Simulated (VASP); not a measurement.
# Li3Cu (Im-3m) in VASP: further runs, part 2 of 2

VASP 6.6.1. The steps go on from the part before.

### 3 Relaxation of cell and atoms, PBE (random cell by space group and Wyckoff sites (Im-3m, No. 229))

INCAR reads:

```
  PREC = Accurate
  ENCUT = 600
  EDIFF = 1E-7
  ISMEAR = 0
  SIGMA = 0.1
  LREAL = F
  LASPH = T
  NELM = 100
  ALGO = Normal
  ISIF = 3
  LWAVE = F
  LCHARG = F
  GGA = PE
  IBRION = 2
  NSW = 90
  EDIFFG = -0.04
```

KPOINTS reads:

```
Automatic mesh
0
Gamma
  6 6 6
```

POSCAR reads:

```
Li3Cu
1.0
   -2.4546254200      2.4546254200      2.4546254200
    2.4546254200     -2.4546254200      2.4546254200
    2.4546254200      2.4546254200     -2.4546254200
Li Cu
3 1
Direct
    0.0000000000      0.5000000000      0.5000000000
    0.5000000000      0.0000000000      0.5000000000
    0.5000000000      0.5000000000      0.0000000000
    0.0000000000      0.0000000000      0.0000000000
```

Potentials or basis: VASP PAW PBE potentials, release 64 (Li_sv, Cu).

Launch:

```sh
$ cat potpaw_PBE.64/Li_sv/POTCAR potpaw_PBE.64/Cu/POTCAR > POTCAR
$ mpirun -np 1 vasp_std > vasp.out
```

OUTCAR:

```text
PREC = Accurate
   ENCUT = 600
   EDIFF = 1E-7
   ISMEAR = 0
   LREAL = F
   LASPH = T
   NELM = 100
   ISIF = 3
   GGA = PE
   IBRION = 2
   NSW = 90
   EDIFFG = -0.04

 ion  position               nearest neighbor table
   1  0.000  0.500  0.500-   2 2.45   3 2.45   4 2.45   4 2.45   3 2.45   2 2.45
   2  0.500  0.000  0.500-   1 2.45   3 2.45   4 2.45   3 2.45   4 2.45   1 2.45
   3  0.500  0.500  0.000-   1 2.45   2 2.45   4 2.45   2 2.45   1 2.45   4 2.45
   4  0.000  0.000  0.000-   1 2.45   2 2.45   3 2.45   1 2.45   2 2.45   3 2.45

  LATTYP: Found a body centered cubic cell.
 ALAT       =     4.9092508400

  Lattice vectors:

 A1 = (  -2.4546254200,   2.4546254200,   2.4546254200)
 A2 = (   2.4546254200,  -2.4546254200,   2.4546254200)
 A3 = (   2.4546254200,   2.4546254200,  -2.4546254200)

Analysis of symmetry for initial positions (statically):
=====================================================================
 Subroutine PRICEL returns:
 Original cell was already a primitive cell.

 Routine SETGRP: Setting up the symmetry group for a
 body centered cubic supercell.

 Subroutine GETGRP returns: Found 48 space group operations
 (whereof 48 operations were pure point group operations)
 out of a pool of 48 trial point group operations.

The static configuration has the point symmetry O_h .

Analysis of symmetry for dynamics (positions and initial velocities):
=====================================================================
 Subroutine PRICEL returns:
 Original cell was already a primitive cell.

 Routine SETGRP: Setting up the symmetry group for a
 body centered cubic supercell.

 Subroutine GETGRP returns: Found 48 space group operations
 (whereof 48 operations were pure point group operations)
 out of a pool of 48 trial point group operations.

The dynamic configuration has the point symmetry O_h .

 Subroutine INISYM returns: Found 48 space group operations
 (whereof 48 operations are pure point group operations),
 and found     1 'primitive' translations

----------------------------------------------------------------------------------------

                                     Primitive cell

  volume of cell :      59.1583

  direct lattice vectors                    reciprocal lattice vectors
    -2.454625420  2.454625420  2.454625420     0.000000000  0.203697068  0.203697068
[... 104 lines left out ...]
  Thomas-Fermi vector in A             =   2.277161
   LORBIT       =      0    0 simple, 1 ext, 2 COOP (PROOUT), +10 PAW based schemes
   GGA     = PE    functional components
   LHFCALC =     F    Hartree Fock is set to
   AEXX    =    0.0000 exact exchange contribution
   IVDW    =     0    specifies the selected vdW correction
   LEPSILON=     F    determine dielectric tensor
   LRPA    =     F    only Hartree local field effects (RPA)
 conjugate gradient relaxation of ions
 non-spin polarized calculation
 Gauss-broadening in eV      SIGMA  =   0.10
  energy-cutoff  :      600.00
  volume of cell :       59.16
 maximum number of plane-waves:      2006
 NGX is ok and might be reduce to    36
   NGX = 17   NGY = 17   NGZ = 17

--------------------------------------- Ionic step        1  -------------------------------------------

 number of electron      19.9999974 magnetization

 Free energy of the ion-electron system (eV)
  ---------------------------------------------------
  ext. energy  EPLUGINS =         0.00000000
  ---------------------------------------------------
  free energy    TOTEN  =        -8.74447959 eV

  energy without entropy =       -8.73771529  energy(sigma->0) =       -8.74109744

 E-fermi :   2.3806     XC(G=0):  -8.7310

 val. band max:        2.3529647234   @ k =  -0.3333   0.3333   0.1667
 cond. band min:       2.6868729188   @ k =   0.3333   0.1667   0.1667
 fundamental gap:      0.3339081954
 Fermi energy:         2.3805947132

 k-point     1 :       0.0000    0.0000    0.0000
  band No.  band energies     occupation
      1     -43.8762      2.00000
      2     -43.7849      2.00000
      3     -43.7849      2.00000
      4      -2.5995      2.00000
      5      -0.1215      2.00000
      6      -0.1215      2.00000
      7      -0.1215      2.00000
      8      -0.0485      2.00000
      9      -0.0485      2.00000
     10       6.3867      0.00000
     11       6.3867      0.00000
     12       6.3868      0.00000
     13       6.4086      0.00000
     14       6.4086      0.00000
[... 328 lines left out ...]
--------------------------------------- Ionic step        3  -------------------------------------------

 number of electron      20.0000024 magnetization

 Free energy of the ion-electron system (eV)
  ---------------------------------------------------
  ext. energy  EPLUGINS =         0.00000000
  ---------------------------------------------------
  free energy    TOTEN  =        -8.77627378 eV

  energy without entropy =       -8.76885073  energy(sigma->0) =       -8.77256225

 E-fermi :   2.0163     XC(G=0):  -8.4647

 val. band max:        1.9780943880   @ k =  -0.3333   0.3333   0.1667
 cond. band min:       2.2730679676   @ k =   0.3333   0.1667   0.1667
 fundamental gap:      0.2949735796
 Fermi energy:         2.0162989210

 k-point     1 :       0.0000    0.0000    0.0000
  band No.  band energies     occupation
      1     -44.3435      2.00000
      2     -44.2728      2.00000
      3     -44.2728      2.00000
      4      -2.7941      2.00000
      5      -0.3686      2.00000
      6      -0.3686      2.00000
      7      -0.3686      2.00000
      8      -0.3141      2.00000
      9      -0.3141      2.00000
     10       5.8370      0.00000
     11       5.8370      0.00000
     12       5.8370      0.00000
     13       5.8772      0.00000
     14       5.8772      0.00000
[... 284 lines left out ...]
  FREE ENERGIE OF THE ION-ELECTRON SYSTEM (eV)
  ---------------------------------------------------
  free  energy   TOTEN  =        -8.7762737806 eV

  energy  without entropy=       -8.7688507261  energy(sigma->0) =       -8.77256225

 reached required accuracy - stopping structural energy minimisation
```

CONTCAR:

```text
Li3Cu
   1.00000000000000
    -2.5187770453625595    2.5187770453625595    2.5187770453625595
     2.5187770453625595   -2.5187770453625595    2.5187770453625595
     2.5187770453625595    2.5187770453625595   -2.5187770453625595
  Li              Cu
     3     1
Direct
     0.0000000000000000    0.5000000000000000    0.5000000000000000
     0.5000000000000000    0.0000000000000000    0.5000000000000000
     0.5000000000000000    0.5000000000000000    0.0000000000000000
     0.0000000000000000    0.0000000000000000    0.0000000000000000

  0.00000000E+00  0.00000000E+00  0.00000000E+00
  0.00000000E+00  0.00000000E+00  0.00000000E+00
  0.00000000E+00  0.00000000E+00  0.00000000E+00
  0.00000000E+00  0.00000000E+00  0.00000000E+00
```

Run time: 24 s. Hardware: 1 thread of Intel Xeon 6975P-C (Granite Rapids), shared host; peak memory 0.21 GiB.

What came out:

* Free energy: -8.7763 eV
* Relaxed volume: 15.98 Å³/atom
* Relaxed cell: a = 4.363 Å, b = 4.363 Å, c = 4.363 Å, α = 109.47°, β = 109.47°, γ = 109.47°
* Space group after relaxing (to 0.05 Å): Im-3m (No. 229)
* Energy gained by relaxing: 7.9 meV/atom
* Ionic steps: 3
* Pressure after relaxing: 0.1 GPa
* Band gap on the k mesh: none (metal or under the smearing width)

The path:
| step | energy change (eV) | largest force (eV/Å) | pressure (GPa) | volume (Å³) |
| --- | --- | --- | --- | --- |
| 1 | 0.0000 | 0.0000 | 2.11 | 59.16 |
| 2 | -0.0183 | 0.0000 | 1.35 | 60.84 |
| 3 | -0.0318 | 0.0000 | 0.11 | 63.92 |

Final structure:
```
Li Cu
1.0
    -2.51878    2.51878    2.51878
     2.51878   -2.51878    2.51878
     2.51878    2.51878   -2.51878
Li Cu
3 1
Direct
  0.00000 0.50000 0.50000
  0.50000 0.00000 0.50000
  0.50000 0.50000 0.00000
  0.00000 0.00000 0.00000
```

Caveat: the cutoff is under 1.25 times the usual one of these potentials, so pressure, stress and relaxed cells hold a basis-set (Pulay) error.
